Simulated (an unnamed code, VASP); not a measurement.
# Cross-check of TeWS between VASP and the unnamed code, part 3 of 3

One calculation is typed for both programs; each brings its own data sets. How far apart do they land? The cell is taken from a series of runs on this material, whose earlier steps may have relaxed, scaled, displaced or heated it; both programs get it as it stands.

VASP 6.6.1 and the unnamed code.

So far: The structure; the unnamed code: zone-centre phonons, PBEsol; VASP: zone-centre phonons, PBEsol.

**3. VASP: zone-centre phonons, PBEsol (continued)**

Level of this step: PBEsol, no spin polarisation; plane waves and PAW (W, S, Te) (VASP).

Numbers of over 12 decimals in the logs are rounded to 6 here.

OUTCAR, selected parts (step 3):

```text
ion  position               nearest neighbor table
   1  0.333  0.667  0.332-   2 2.46   2 2.46   2 2.46   3 2.72   3 2.72   3 2.72
   2  0.667  0.333  0.379-   1 2.46   1 2.46   1 2.46
   3  0.667  0.333  0.272-   1 2.72   1 2.72   1 2.72

  LATTYP: Found a hexagonal cell.
 ALAT       =     3.4822537329
 C/A-ratio  =     8.7299784369

 Subroutine GETGRP returns: Found  6 space group operations
 (whereof  6 operations were pure point group operations)

The static configuration has the point symmetry C_3v.

 Found     12 irreducible k-points:

   k-points           NKPTS =     12   k-points in BZ     NKDIM =     12   number of bands    NBANDS=     15

   dimension x,y,z NGX =    28 NGY =   28 NGZ =  250
   dimension x,y,z NGXF=    56 NGYF=   56 NGZF=  500

   ENCUT  =  600.0 eV  44.10 Ry    6.64 a.u.   6.95  6.95 60.72*2*pi/ulx,y,z

   NELECT =      18.0000    total number of electrons

 k-points in reciprocal lattice and weights: Automatic mesh
   0.00000000  0.00000000  0.00000000       0.012
   0.11111111 -0.00000000  0.00000000       0.074
   0.22222222 -0.00000000  0.00000000       0.074
   0.33333333 -0.00000000  0.00000000       0.074
   0.44444444 -0.00000000  0.00000000       0.074
   0.11111111  0.11111111  0.00000000       0.074
   0.22222222  0.11111111  0.00000000       0.148
   0.33333333  0.11111111  0.00000000       0.148
   0.44444444  0.11111111  0.00000000       0.074
   0.22222222  0.22222222  0.00000000       0.074
   0.33333333  0.22222222  0.00000000       0.148
   0.33333333  0.33333333  0.00000000       0.025

 average (electrostatic) potential at core
       1 -48.4375       2 -94.3466       3 -96.9810

  Total       -4.0642576     -4.0642576     -0.1597656     -0.0000000      0.0000000     -0.0000000
  in kB      -20.3970220    -20.3970220     -0.8018052     -0.0000000      0.0000000     -0.0000000
  external PRESSURE =     -13.8652831 kB  Pullay stress =       0.0000000 kB

  energy-cutoff  :      600.00
  volume of cell :      319.25
      direct lattice vectors                 reciprocal lattice vectors
     3.482253733  0.000000000  0.000000000     0.287170343  0.165797875  0.000000000
    -1.741126866  3.015720195  0.000000000     0.000000000  0.331595750  0.000000000
     0.000000000  0.000000000 30.400000000     0.000000000  0.000000000  0.032894737

 POSITION                                       TOTAL-FORCE (eV/Angst)
 -----------------------------------------------------------------------------------
     -0.00000      2.01048     10.10674        -0.000000      0.000000     -0.009443
      1.74113      1.00524     11.52497        -0.000000     -0.000000     -0.041040
      1.74113      1.00524      8.26829         0.000000      0.000000      0.050483
 -----------------------------------------------------------------------------------
    total drift:                                0.000000     -0.000000     -0.000120

 Eigenvectors and eigenvalues of the dynamical matrix
 ----------------------------------------------------

   1 f  =   11.205068 THz    70.403520 2PiTHz  373.760843 cm-1    46.340418 meV
             X         Y         Z           dx          dy          dz
     -0.000000  2.010480 10.106735     0.000000    0.000000    0.374703
      1.741127  1.005240 11.524973    -0.000000    0.000000   -0.927024
      1.741127  1.005240  8.268292    -0.000000   -0.000000    0.014955

   2 f  =    8.887898 THz    55.844310 2PiTHz  296.468367 cm-1    36.757376 meV
             X         Y         Z           dx          dy          dz
     -0.000000  2.010480 10.106735     0.356664    0.267460    0.000000
      1.741127  1.005240 11.524973    -0.712625   -0.534393    0.000000
      1.741127  1.005240  8.268292    -0.070862   -0.053139    0.000000

   3 f  =    8.887898 THz    55.844310 2PiTHz  296.468367 cm-1    36.757376 meV
             X         Y         Z           dx          dy          dz
     -0.000000  2.010480 10.106735     0.267460   -0.356664   -0.000000
      1.741127  1.005240 11.524973    -0.534393    0.712625    0.000000
      1.741127  1.005240  8.268292    -0.053139    0.070862    0.000000

   4 f  =    6.485880 THz    40.751988 2PiTHz  216.345682 cm-1    26.823434 meV
             X         Y         Z           dx          dy          dz
     -0.000000  2.010480 10.106735     0.000000    0.000000    0.569525
      1.741127  1.005240 11.524973    -0.000000    0.000000    0.217413
      1.741127  1.005240  8.268292    -0.000000   -0.000000   -0.792700

   5 f  =    4.508411 THz    28.327183 2PiTHz  150.384408 cm-1    18.645282 meV
             X         Y         Z           dx          dy          dz
     -0.000000  2.010480 10.106735    -0.412608   -0.309413   -0.000000
      1.741127  1.005240 11.524973    -0.269189   -0.201864   -0.000000
      1.741127  1.005240  8.268292     0.630362    0.472705   -0.000000

   6 f  =    4.508411 THz    28.327183 2PiTHz  150.384408 cm-1    18.645282 meV
             X         Y         Z           dx          dy          dz
     -0.000000  2.010480 10.106735     0.309413   -0.412608   -0.000000
      1.741127  1.005240 11.524973     0.201864   -0.269189   -0.000000
      1.741127  1.005240  8.268292    -0.472705    0.630362   -0.000000

   7 f/i=    0.000342 THz     0.002149 2PiTHz    0.011407 cm-1     0.001414 meV
             X         Y         Z           dx          dy          dz
     -0.000000  2.010480 10.106735     0.000000    0.000000   -0.731601
      1.741127  1.005240 11.524973     0.000000    0.000000   -0.305544
      1.741127  1.005240  8.268292     0.000000    0.000000   -0.609429

   8 f/i=    0.000518 THz     0.003258 2PiTHz    0.017294 cm-1     0.002144 meV
             X         Y         Z           dx          dy          dz
     -0.000000  2.010480 10.106735    -0.490078   -0.543229   -0.000000
      1.741127  1.005240 11.524973    -0.204691   -0.226891   -0.000000
      1.741127  1.005240  8.268292    -0.408195   -0.452465   -0.000000

   9 f/i=    0.000518 THz     0.003258 2PiTHz    0.017294 cm-1     0.002144 meV
             X         Y         Z           dx          dy          dz
     -0.000000  2.010480 10.106735    -0.543229    0.490078    0.000000
      1.741127  1.005240 11.524973    -0.226891    0.204691    0.000000
      1.741127  1.005240  8.268292    -0.452465    0.408195    0.000000

 ELASTIC MODULI CONTR FROM IONIC RELAXATION (kBar)
 Direction    XX          YY          ZZ          XY          YZ          ZX
 --------------------------------------------------------------------------------
 XX         -74.2476    -52.8175   -167.4304     -0.0000      1.9245      0.0000
 YY         -52.8175    -74.2476   -167.4304     -0.0000     -1.9245     -0.0000
 ZZ        -167.4304   -167.4304   -442.9267     -0.0000      0.0000      0.0000
 XY          -0.0000     -0.0000     -0.0000    -10.7151     -0.0000      1.7172
 YZ           1.9245     -1.9245      0.0000     -0.0000   -204.6368     -0.0000
 ZX           0.0000     -0.0000      0.0000      1.7172     -0.0000   -168.5774
 --------------------------------------------------------------------------------
```

This run has no spin polarisation, so a moment on W, if there is one, isn't seen. The gap is read on the k-mesh alone, so it is an upper bound where the band edges lie off the mesh. Energies printed during the response cycles are not total energies of the cell. The PAW data sets were made with PBE, which is usual practice but a small mismatch for other functionals. The data set W keeps the semicore shell frozen, which is cheaper and a little less accurate.

**4. Comparison**

Known differences besides the potentials themselves: fixed occupations in the unnamed code, narrow Gaussian smearing in VASP; the unnamed code cuts the interaction across the vacuum, VASP repeats the sheet without a dipole correction; the data sets hold 36 valence electrons in the unnamed code (on its PAW soft_1 files) and 18 in VASP; the cutoff is 420 eV in the unnamed code and 600 eV in VASP; the unnamed code makes its cores anew for this functional, VASP keeps those of its PBE data sets. Total energies have different zeros and are not compared.

The two programs side by side:

```
                  quantity  unnamed  VASP  difference
optical mode 1 to 2 (cm⁻¹)   150.6  150.4     +0.13 %
     optical mode 3 (cm⁻¹)   215.7  216.3     -0.28 %
optical mode 4 to 5 (cm⁻¹)   295.5  296.5     -0.32 %
     optical mode 6 (cm⁻¹)   371.3  373.8     -0.65 %
```

Modes are paired by rising frequency, not by their patterns, so a pair may set unlike modes beside each other; they are those without the splitting of longitudinal modes. Where the cell holds vacuum, a pressure given here is an average over it and none of the material.

**5. Results**

| Quantity | Value |
| --- | --- |
| r.m.s. difference of the optical zone-centre modes, each program's sorted by frequency (zone-centre phonons, PBEsol) | 1.2 cm⁻¹ |
| difference in optical mode 6 (zone-centre phonons, PBEsol) | -0.7 % |

**Reading.** The r.m.s. difference of the optical zone-centre modes, each program's sorted by frequency is 1.2 cm⁻¹ (zone-centre phonons, PBEsol). The data sets hold unlike numbers of valence electrons (36 in the unnamed code and 18 in VASP), so part of the differences may come from the potentials. Among the rows given in per cent, the largest difference of the zone-centre phonons, PBEsol pair is in optical mode 6, -0.7 %. Such differences can come from data sets, numerical settings and the points named under the comparisons, not from the functional's error against experiment.

What the underlying runs cost (DFPT phonons, PBEsol, TeWS, 3 atoms, k-mesh 9×9×1), on shared hosts:

| program | cutoff | hardware | wall time |
| --- | --- | --- | --- |
| VASP | 600 eV | 2 MPI ranks of Intel Xeon 6975P-C (Granite Rapids) | not given |
| unnamed code | 420 eV | 4 threads of Arm Neoverse V2 | 36 s |

[Lines on the potential files, build, host, timing and source positions are cut from VASP's logs without a mark.]

[Logs are printed without paths, hosts, clocks, repeated set-up lines and the standing remarks that a program may print on its own settings, such as how far it seeks lower states.]

[Hosts, paths, dates, database ids (printed as entryN), source tags and the programs' standing remarks are cut or masked in the printed files.]

[VASP runs that did not converge can be left out without a line of their own.]
